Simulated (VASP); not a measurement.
A 71-atom supercell of GaN (wurtzite) holds Mg on the Ga site with a neighbouring N vacancy in charge state -1. It is relaxed twice, with the total moment held at 1 and at 3 μB. Method: PBE GGA, VASP's PBE PAW potentials (set 64) (plane waves; VASP). Settings: PREC = Normal, LREAL = Auto, ISYM = 0, NELECT = 283.0, EDIFF = 1E-5, 400 eV cut-off, 1×1×1 Γ-centred mesh, Gaussian smearing of 0.050 eV, potentials Ga N Mg.

The cell is charged, with a uniform compensating background. The supercell is sampled at Γ alone, which is coarse: total energies, pressure and levels can be off, energies of defects by several tenths of an eV.

Problem. Which spin state lies lower, and by how much?

Solution. The state with 1 μB lies lower, by 2.45 eV.

The cell is a supercell with a defect, built from GaN (wurtzite).
